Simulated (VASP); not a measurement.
## CrO2: structure and properties in VASP

Aim: relax CrO2, then compute properties on the relaxed cell. The steps: magnetic order: ferromagnetic, magnetic order: antiferromagnetic within the cell, magnetic order: antiferromagnetic, q = (0, 0, 1/2), magnetic order: antiferromagnetic, q = (1/2, 1/2, 1/2), magnetic order: antiferromagnetic, q = (1/2, 1/2, 0), the orders side by side, full relaxation (PBEsol + U), second relaxation, single point with fields (PBEsol + U), band structure (PBEsol + U), total and projected DOS (PBEsol + U), core-level energies (PBEsol + U), volume scan with PBEsol + U and fit for PBEsol + U. The start is a cell from a database of measured crystal structures.

Program: VASP 6.6.1. Level of theory: PBEsol, DFT+U (Cr d 4 eV), spin-polarised from a ferromagnetic start; plane waves and PAW (Cr_pv, O), in the first sound run; inputs show where later runs differ. Results are calculated unless marked as measured.

## 1. The structure

Symmetry: P4_2/mnm, No. 136, tetragonal system. Conventional cell: a = 4.421 Å, b = 4.421 Å, c = 2.917 Å, α = 90.00°, β = 90.00°, γ = 90.00°. Nearest to Cr lie 6 O at 1.88 to 1.92 Å. O has 3 Cr at 1.88 to 1.92 Å nearest. Farther neighbours and most contacts between anions are not listed.

Structure file:

```cif
data_structure
_symmetry_space_group_name_H-M 'P 1'
_symmetry_Int_Tables_number 1
_cell_length_a 4.4210
_cell_length_b 4.4210
_cell_length_c 2.9170
_cell_angle_alpha 90.000
_cell_angle_beta 90.000
_cell_angle_gamma 90.000
_cell_volume 57.01
loop_
_atom_site_label
_atom_site_type_symbol
_atom_site_fract_x
_atom_site_fract_y
_atom_site_fract_z
_atom_site_occupancy
Cr1 Cr 0.00000 0.00000 0.00000 1
Cr2 Cr 0.50000 0.50000 0.50000 1
O3 O 0.30100 0.30100 0.00000 1
O4 O 0.19900 0.80100 0.50000 1
O5 O 0.69900 0.69900 0.00000 1
O6 O 0.80100 0.19900 0.50000 1
```

## 2. Magnetic order: ferromagnetic

The properties of a magnet depend on its order, so a few collinear patterns are compared first on the cell as listed, beginning with all moments parallel. PBEsol restores the gradient expansion of exchange and is tuned for the cells of solids. A Hubbard U penalises fractional filling of the localised shell, which semilocal functionals favour.

File INCAR:

```
SYSTEM = CrO2
PREC = Accurate
ENCUT = 520
EDIFF = 1E-06
NELM = 100
ISMEAR = 0
SIGMA = 0.05
LREAL = .FALSE.
ALGO = Normal
GGA = PS
NBANDS = 37
ISPIN = 2
MAGMOM = 3 3 0 0 0 0
LDAU = .TRUE.
LDAUTYPE = 2
LDAUL = 2 -1
LDAUU = 4 0
LDAUJ = 0 0
LDAUPRINT = 1
LASPH = .TRUE.
LMAXMIX = 4
LORBIT = 11
LWAVE = .FALSE.
LCHARG = .FALSE.
KPAR = 8
ISIF = 2
```

File POSCAR:

```
CrO2
1.0
    4.4210000000      0.0000000000      0.0000000000
    0.0000000000      4.4210000000      0.0000000000
    0.0000000000      0.0000000000      2.9170000000
Cr O
2 4
Direct
    0.0000000000      0.0000000000      0.0000000000
    0.5000000000      0.5000000000      0.5000000000
    0.3010000000      0.3010000000      0.0000000000
    0.1990000000      0.8010000000      0.5000000000
    0.6990000000      0.6990000000      0.0000000000
    0.8010000000      0.1990000000      0.5000000000
```

File KPOINTS:

```
Automatic mesh
0
Gamma
5 5 8
0 0 0
```

Potentials, in the order of the species: Cr_pv and O (PBE family, release 64).

The run is started by

```sh
mpirun -np 8 vasp_std
```

What it wrote:

```text
[banner, memory and clock lines left out]
running    8 mpi-ranks, on    1 nodes
 distrk:  each k-point on    1 cores,    8 groups
 distr:  one band on    1 cores,    1 groups

 POSCAR found type information on POSCAR CrO
 POSCAR found :  2 types and       6 ions
|                                                                             |
|           W    W    AA    RRRRR   N    N  II  N    N   GGGG   !!!           |
|           W    W   A  A   R    R  NN   N  II  NN   N  G    G  !!!           |
|           W    W  A    A  R    R  N N  N  II  N N  N  G       !!!           |
|           W WW W  AAAAAA  RRRRR   N  N N  II  N  N N  G  GGG   !            |
|           WW  WW  A    A  R   R   N   NN  II  N   NN  G    G                |
|           W    W  A    A  R    R  N    N  II  N    N   GGGG   !!!           |
|                                                                             |
|     For optimal performance we recommend to set                             |
|       NCORE = 2 up to number-of-cores-per-socket                            |
|     NCORE specifies how many cores store one orbital (NPAR=cpu/NCORE).      |
|     This setting can greatly improve the performance of VASP for DFT.       |
|     The default, NCORE=1 might be grossly inefficient on modern             |
|     multi-core architectures or massively parallel machines. Do your        |
|     Unfortunately you need to use the default for GW and RPA                |
|     calculations (for HF NCORE is supported but not extensively tested      |
|     yet).                                                                   |
|                                                                             |

|                                                                             |
|               ----> ADVICE to this user running VASP <----                  |
|                                                                             |
|     You enforced a specific xc type in the INCAR file but a different       |
|     [... a line on the potential file left out ...]
|     I HOPE YOU KNOW WHAT YOU ARE DOING!                                     |
|                                                                             |

 LDA part: xc-table for (Slater+PW92), standard interpolation
 POSCAR, INCAR and KPOINTS ok, starting setup
 FFT: planning ... GRIDC
 FFT: planning ... GRID_SOFT
 FFT: planning ... GRID
 WAVECAR not read
 entering main loop
       N       E                     dE             d eps       ncg     rms          rms(c)
DAV:   1     0.590928763767E+03    0.59093E+03   -0.26032E+04  4440   0.146E+03
DAV:   2    -0.104913312368E+02   -0.60142E+03   -0.55669E+03  4625   0.449E+02
DAV:   3    -0.593496080177E+02   -0.48858E+02   -0.48013E+02  4905   0.140E+02
DAV:   4    -0.601825755008E+02   -0.83297E+00   -0.82923E+00  5075   0.188E+01
DAV:   5    -0.601991265768E+02   -0.16551E-01   -0.16467E-01  5618   0.251E+00    0.421E+01
DAV:   6    -0.509027145613E+02    0.92964E+01   -0.68653E+01  5353   0.818E+01    0.317E+01
DAV:   7    -0.471654566848E+02    0.37373E+01   -0.36590E+01  5007   0.647E+01    0.175E+01
DAV:   8    -0.465314608174E+02    0.63400E+00   -0.28606E+00  4873   0.137E+01    0.714E+00
DAV:   9    -0.464220480784E+02    0.10941E+00   -0.83343E-01  5349   0.112E+01    0.335E+00
DAV:  10    -0.464000499389E+02    0.21998E-01   -0.30868E-01  4910   0.513E+00    0.141E+00
DAV:  11    -0.464033789235E+02   -0.33290E-02   -0.18399E-02  4812   0.896E-01    0.736E-01
DAV:  12    -0.464035974062E+02   -0.21848E-03   -0.22598E-03  5106   0.411E-01    0.293E-01
DAV:  13    -0.464039931153E+02   -0.39571E-03   -0.95807E-04  4961   0.217E-01    0.152E-01
DAV:  14    -0.464040517484E+02   -0.58633E-04   -0.12410E-04  4908   0.843E-02    0.965E-02
DAV:  15    -0.464041167344E+02   -0.64986E-04   -0.21532E-04  5449   0.115E-01    0.361E-02
DAV:  16    -0.464041258465E+02   -0.91121E-05   -0.38681E-05  4860   0.402E-02    0.256E-02
DAV:  17    -0.464041269616E+02   -0.11151E-05   -0.13869E-05  4857   0.389E-02    0.108E-02
DAV:  18    -0.464041281306E+02   -0.11690E-05   -0.49934E-06  4219   0.173E-02    0.814E-03
DAV:  19    -0.464041277717E+02    0.35895E-06   -0.10930E-06  2643   0.118E-02
   1 F= -.46404128E+02 E0= -.46403544E+02  d E =-.116778E-02  mag=     4.0000
```

The job ended after 16 s (8 MPI ranks of AMD EPYC 9R45, shared host; peak memory 2 GiB; 98 s of CPU time).

Lines that name or quote the potential files are left out of all logs, and their timing lines are given in words.

OUTCAR, selected parts (step 2):

```text
ion  position               nearest neighbor table
   1  0.000  0.000  0.000-   3 1.88   5 1.88   4 1.92   6 1.92   4 1.92   6 1.92
   2  0.500  0.500  0.500-   4 1.88   6 1.88   5 1.92   3 1.92   3 1.92   5 1.92
   3  0.301  0.301  0.000-   1 1.88   2 1.92   2 1.92
   4  0.199  0.801  0.500-   2 1.88   1 1.92   1 1.92
   5  0.699  0.699  0.000-   1 1.88   2 1.92   2 1.92
   6  0.801  0.199  0.500-   2 1.88   1 1.92   1 1.92

  LATTYP: Found a simple tetragonal cell.
 ALAT       =     4.4210000000
 C/A-ratio  =     0.6598054739

 Subroutine GETGRP returns: Found 16 space group operations
 (whereof  8 operations were pure point group operations)

The static configuration has the point symmetry D_2h.
 The point group associated with its full space group is D_4h.

 Found     30 irreducible k-points:

   k-points           NKPTS =     30   k-points in BZ     NKDIM =     30   number of bands    NBANDS=     37

   dimension x,y,z NGX =    36 NGY =   36 NGZ =   24
   dimension x,y,z NGXF=    72 NGYF=   72 NGZF=   48

   ENCUT  =  520.0 eV  38.22 Ry    6.18 a.u.   8.22  8.22  5.42*2*pi/ulx,y,z

   NELECT =      48.0000    total number of electrons

 k-points in reciprocal lattice and weights: Automatic mesh
   0.00000000  0.00000000  0.00000000       0.005
   0.20000000  0.00000000  0.00000000       0.020
   0.40000000  0.00000000  0.00000000       0.020
   0.20000000  0.20000000  0.00000000       0.020
   0.40000000  0.20000000  0.00000000       0.040
   0.40000000  0.40000000  0.00000000       0.020
   0.00000000  0.00000000  0.12500000       0.010
   0.20000000  0.00000000  0.12500000       0.040
   0.40000000  0.00000000  0.12500000       0.040
[...]
0.40000000  0.20000000  0.50000000       0.040
   0.40000000  0.40000000  0.50000000       0.020

atom =   1  type =  1  l = 2

 onsite density matrix

spin component  1

  0.5998  0.0000  0.2364  0.0000 -0.0000
  0.0000  0.6366  0.0000  0.2365  0.0000
  0.2364  0.0000  0.7937  0.0000 -0.0000
  0.0000  0.2365  0.0000  0.6366  0.0000
 -0.0000  0.0000 -0.0000  0.0000  0.5127

spin component  2

  0.2342  0.0000 -0.1120  0.0000  0.0000
  0.0000  0.1888  0.0000 -0.1057  0.0000
 -0.1120  0.0000  0.1337  0.0000 -0.0000
  0.0000 -0.1057  0.0000  0.1888  0.0000
  0.0000  0.0000 -0.0000  0.0000  0.0989

 occupancies and eigenvectors

  o =  0.0611  v =  0.0000  0.0000  0.0000  0.0000  0.0000 -0.5434  0.0000 -0.8394  0.0000 -0.0000      0.0000  0.0000  0.0000  0.0000  0.0000  0.0000  0.0000  0.0000  0.0000  0.0000
  o =  0.0830  v =  0.0000  0.0000  0.0000  0.0000  0.0000  0.0000 -0.7071  0.0000 -0.7071 -0.0000      0.0000  0.0000  0.0000  0.0000  0.0000  0.0000  0.0000  0.0000  0.0000  0.0000
  o =  0.0989  v =  0.0000  0.0000  0.0000  0.0000  0.0000 -0.0000 -0.0000 -0.0000  0.0000  1.0000      0.0000  0.0000  0.0000  0.0000  0.0000  0.0000  0.0000  0.0000  0.0000  0.0000
  o =  0.2945  v =  0.0000  0.0000  0.0000  0.0000  0.0000  0.0000  0.7071  0.0000 -0.7071  0.0000      0.0000  0.0000  0.0000  0.0000  0.0000  0.0000  0.0000  0.0000  0.0000  0.0000
  o =  0.3067  v =  0.0000  0.0000  0.0000  0.0000  0.0000 -0.8394  0.0000  0.5434  0.0000 -0.0000      0.0000  0.0000  0.0000  0.0000  0.0000  0.0000  0.0000  0.0000  0.0000  0.0000
  o =  0.4002  v = -0.0000  0.7071  0.0000 -0.7071  0.0000  0.0000  0.0000  0.0000  0.0000  0.0000      0.0000  0.0000  0.0000  0.0000  0.0000  0.0000  0.0000  0.0000  0.0000  0.0000
  o =  0.4412  v =  0.8305  0.0000 -0.5571 -0.0000 -0.0000  0.0000  0.0000  0.0000  0.0000  0.0000      0.0000  0.0000  0.0000  0.0000  0.0000  0.0000  0.0000  0.0000  0.0000  0.0000
  o =  0.5127  v = -0.0000  0.0000  0.0000 -0.0000 -1.0000  0.0000  0.0000  0.0000  0.0000  0.0000      0.0000  0.0000  0.0000  0.0000  0.0000  0.0000  0.0000  0.0000  0.0000  0.0000
  o =  0.8731  v =  0.0000 -0.7071  0.0000 -0.7071  0.0000  0.0000  0.0000  0.0000  0.0000  0.0000      0.0000  0.0000  0.0000  0.0000  0.0000  0.0000  0.0000  0.0000  0.0000  0.0000
  o =  0.9523  v = -0.5571 -0.0000 -0.8305 -0.0000  0.0000  0.0000  0.0000  0.0000  0.0000  0.0000      0.0000  0.0000  0.0000  0.0000  0.0000  0.0000  0.0000  0.0000  0.0000  0.0000

atom =   2  type =  1  l = 2

 onsite density matrix

spin component  1

  0.5998  0.0000 -0.2364  0.0000 -0.0000
  0.0000  0.6366  0.0000 -0.2365  0.0000
 -0.2364  0.0000  0.7937  0.0000  0.0000
  0.0000 -0.2365  0.0000  0.6366  0.0000
 -0.0000  0.0000  0.0000  0.0000  0.5127

spin component  2

  0.2342  0.0000  0.1120  0.0000  0.0000
  0.0000  0.1888  0.0000  0.1057  0.0000
  0.1120  0.0000  0.1337  0.0000  0.0000
  0.0000  0.1057  0.0000  0.1888  0.0000
  0.0000  0.0000  0.0000  0.0000  0.0989

 occupancies and eigenvectors

  o =  0.0611  v =  0.0000  0.0000  0.0000  0.0000  0.0000 -0.5434  0.0000  0.8394  0.0000 -0.0000      0.0000  0.0000  0.0000  0.0000  0.0000  0.0000  0.0000  0.0000  0.0000  0.0000
  o =  0.0830  v =  0.0000  0.0000  0.0000  0.0000  0.0000  0.0000  0.7071  0.0000 -0.7071  0.0000      0.0000  0.0000  0.0000  0.0000  0.0000  0.0000  0.0000  0.0000  0.0000  0.0000
  o =  0.0989  v =  0.0000  0.0000  0.0000  0.0000  0.0000 -0.0000 -0.0000  0.0000  0.0000  1.0000      0.0000  0.0000  0.0000  0.0000  0.0000  0.0000  0.0000  0.0000  0.0000  0.0000
  o =  0.2945  v =  0.0000  0.0000  0.0000  0.0000  0.0000  0.0000 -0.7071  0.0000 -0.7071 -0.0000      0.0000  0.0000  0.0000  0.0000  0.0000  0.0000  0.0000  0.0000  0.0000  0.0000
  o =  0.3067  v =  0.0000  0.0000  0.0000  0.0000  0.0000 -0.8394  0.0000 -0.5434  0.0000 -0.0000      0.0000  0.0000  0.0000  0.0000  0.0000  0.0000  0.0000  0.0000  0.0000  0.0000
  o =  0.4002  v = -0.0000  0.7071 -0.0000  0.7071  0.0000  0.0000  0.0000  0.0000  0.0000  0.0000      0.0000  0.0000  0.0000  0.0000  0.0000  0.0000  0.0000  0.0000  0.0000  0.0000
  o =  0.4412  v =  0.8305  0.0000  0.5571  0.0000 -0.0000  0.0000  0.0000  0.0000  0.0000  0.0000      0.0000  0.0000  0.0000  0.0000  0.0000  0.0000  0.0000  0.0000  0.0000  0.0000
  o =  0.5127  v = -0.0000  0.0000 -0.0000  0.0000 -1.0000  0.0000  0.0000  0.0000  0.0000  0.0000      0.0000  0.0000  0.0000  0.0000  0.0000  0.0000  0.0000  0.0000  0.0000  0.0000
  o =  0.8731  v =  0.0000 -0.7071 -0.0000  0.7071  0.0000  0.0000  0.0000  0.0000  0.0000  0.0000      0.0000  0.0000  0.0000  0.0000  0.0000  0.0000  0.0000  0.0000  0.0000  0.0000
  o =  0.9523  v = -0.5571 -0.0000  0.8305  0.0000  0.0000  0.0000  0.0000  0.0000  0.0000  0.0000      0.0000  0.0000  0.0000  0.0000  0.0000  0.0000  0.0000  0.0000  0.0000  0.0000

 average (electrostatic) potential at core
       1 -71.7653       2 -71.7653       3 -69.5587       4 -69.5587       5 -69.5587
       6 -69.5587

 E-fermi :   5.2000

 spin component 1
 k-point     1 :       0.0000    0.0000    0.0000
  band No.  band energies     occupation
    ...
     22       3.0430      1.00000
     23       4.0076      1.00000
     24       4.1128      1.00000
     25       4.5869      1.00000
     26       4.5869      1.00000
     27       5.2135      0.35116
     28       6.6125      0.00000
     29       6.6711      0.00000
     30       9.3412      0.00000
     31       9.3412      0.00000
    ...

 k-point     2 :       0.2000    0.0000    0.0000
  band No.  band energies     occupation
    ...
     23       3.5150      1.00000
     24       4.2956      1.00000
     25       4.3884      1.00000
     26       4.7817      1.00000
     27       5.1274      0.97998
     28       6.4477      0.00000
     29       7.3030      0.00000
     30       9.2369      0.00000
     31       9.2706      0.00000
     32       9.8917      0.00000
    ...

 k-point     3 :       0.4000    0.0000    0.0000
  band No.  band energies     occupation
    ...
     22       3.3889      1.00000
     23       4.1364      1.00000
     24       4.1843      1.00000
     25       4.4657      1.00000
     26       4.5368      1.00000
     27       5.4991      0.00000
     28       6.0257      0.00000
     29       8.4408      0.00000
     30       9.0922      0.00000
     31       9.1281      0.00000
    ...

 k-point     4 :       0.2000    0.2000    0.0000
  band No.  band energies     occupation
    ...
     22       3.1326      1.00000
     23       3.3663      1.00000
     24       3.7432      1.00000
     25       4.5331      1.00000
     26       4.7332      1.00000
     27       5.4682      0.00000
     28       6.4333      0.00000
     29       7.5061      0.00000
     30       9.1089      0.00000
     31       9.3319      0.00000
    ...

 k-point     5 :       0.4000    0.2000    0.0000
  band No.  band energies     occupation
    ...
     22       3.2532      1.00000
     23       3.7249      1.00000
     24       3.8311      1.00000
     25       4.1602      1.00000
     26       4.4015      1.00000
     27       5.8989      0.00000
     28       6.2504      0.00000
     29       8.2681      0.00000
     30       9.1051      0.00000
     31       9.1912      0.00000
    ...

 k-point     6 :       0.4000    0.4000    0.0000
  band No.  band energies     occupation
    ...
     22       3.0233      1.00000
     23       3.2013      1.00000
     24       3.5823      1.00000
     25       3.7590      1.00000
     26       3.8789      1.00000
     27       6.3130      0.00000
     28       6.4284      0.00000
     29       8.1833      0.00000
     30       8.6005      0.00000
     31       9.2369      0.00000
    ...

  Total        0.7297897      0.7297897      1.8230302      0.0000000      0.0000000      0.0000000
  in kB       20.5083567     20.5083567     51.2303105      0.0000000      0.0000000      0.0000000
  external PRESSURE =      30.7490080 kB  Pullay stress =       0.0000000 kB

  energy-cutoff  :      520.00
  volume of cell :       57.01
      direct lattice vectors                 reciprocal lattice vectors
     4.421000000  0.000000000  0.000000000     0.226193169  0.000000000  0.000000000
     0.000000000  4.421000000  0.000000000     0.000000000  0.226193169  0.000000000
     0.000000000  0.000000000  2.917000000     0.000000000  0.000000000  0.342817964

 POSITION                                       TOTAL-FORCE (eV/Angst)
 -----------------------------------------------------------------------------------
      0.00000      0.00000      0.00000         0.000000      0.000000      0.000000
      2.21050      2.21050      1.45850         0.000000      0.000000      0.000000
      1.33072      1.33072      0.00000        -0.004019     -0.004019      0.000000
      0.87978      3.54122      1.45850         0.004019     -0.004019      0.000000
      3.09028      3.09028      0.00000         0.004019      0.004019      0.000000
      3.54122      0.87978      1.45850        -0.004019      0.004019      0.000000
 -----------------------------------------------------------------------------------
    total drift:                                0.000000      0.000000      0.000000

  FREE ENERGIE OF THE ION-ELECTRON SYSTEM (eV)
  ---------------------------------------------------
  free  energy   TOTEN  =       -46.4041277717 eV

  energy  without entropy=      -46.4029599918  energy(sigma->0) =      -46.40354388

 total charge
# of ion       s       p       d       tot
------------------------------------------
    1        0.370   6.484   3.986  10.840
    2        0.370   6.484   3.986  10.840
    3        1.566   3.460   0.000   5.026
    4        1.566   3.460   0.000   5.026
    5        1.566   3.460   0.000   5.026
    6        1.566   3.460   0.000   5.026
--------------------------------------------------
tot          7.004  26.810   7.972  41.786

 magnetization (x)
# of ion       s       p       d       tot
------------------------------------------
    1        0.023   0.036   2.331   2.390
    2        0.023   0.036   2.331   2.390
    3       -0.006  -0.189   0.000  -0.195
    4       -0.006  -0.189   0.000  -0.195
    5       -0.006  -0.189   0.000  -0.195
    6       -0.006  -0.189   0.000  -0.195
--------------------------------------------------
tot          0.021  -0.684   4.662   4.000

[... 6 further parts left out ...]
```

The k-mesh is coarse for a metal. The PAW data sets were made with PBE, which is usual practice but a small mismatch for other functionals. At this level the cell is under a pressure of 3.1 GPa, so at these settings it is away from equilibrium.

This step gave:

- SCF cycles: 19
- electrons: 48
- bands: 37
- irreducible k-points: 30
- symmetry operations: 16
- free energy (TOTEN): -46.40 eV
- energy at zero smearing: -46.40 eV
- Fermi energy: 5.2 eV
- pressure: 3.075 GPa
- moment of the cell, from the last line of the log: 4 μB
- metallic: yes

Spin moment in the PAW sphere by atom:

```tsv
atom	spin moment in the PAW sphere (μB)
Cr1	2.39
Cr2	2.39
O3	-0.20
O4	-0.20
O5	-0.20
O6	-0.20
```

The run ends ferromagnetic with a largest moment of 2.39 μB, and the mesh shows no gap.

[end of part 1 of 13]

[Lines on the potential files, build, host, timing and source positions are cut from VASP's logs without a mark.]

[Logs are printed without paths, hosts, clocks, repeated set-up lines and the standing remarks that a program may print on its own settings, such as how far it seeks lower states.]

[Hosts, paths, dates, database ids (printed as entryN), source tags and the programs' standing remarks are cut or masked in the printed files.]

[A measured line is paired with the nearest computed mode of its activity, which favours agreement.]

[In band tables of VASP the shares of atoms and orbitals are scaled to a sum of 1 inside the atoms' spheres.]
